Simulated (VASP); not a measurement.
A cell of ScCo (space group Pm-3m) near equilibrium:

```
CELL_PARAMETERS angstrom
      3.14226     0.00000     0.00000
      0.00000     3.14226     0.00000
      0.00000     0.00000     3.14226
ATOMIC_POSITIONS crystal
  Sc 0.50000 0.50000 0.50000
  Co 0.00000 0.00000 0.00000
```

Calculation: r2SCAN meta-GGA, VASP's PBE PAW potentials (set 64) (plane waves; VASP).

The run has a spin-polarised start.

```tsv
run	ΔE (meV/atom)	σxx	σyy	σzz	largest shear component, with its sign (GPa)	largest force (eV/Å)	moment (μB)
as it is	0.0	0.06	0.06	0.06	0.00	0.000	0.22
after one change	11.8	0.25	0.36	0.36	0.00	0.471	0.22
```
Stress is in GPa, positive when the cell is compressed.

### Question
Name the change that produced these shifts.
A) atom 2 (Co) moved by 0.100 Å along x
B) isotropic strain of +1.0 %
C) biaxial strain of +1.5 % in the xz plane

### Answer
A, atom 2 (Co) moved by 0.100 Å along x

The structure comes from a computed database's ScCo entry (Pm-3m); how it stands against other phases isn't given here. The cell was not relaxed at this level. The spin order is the one that the start imposed; others were not tried in this run.
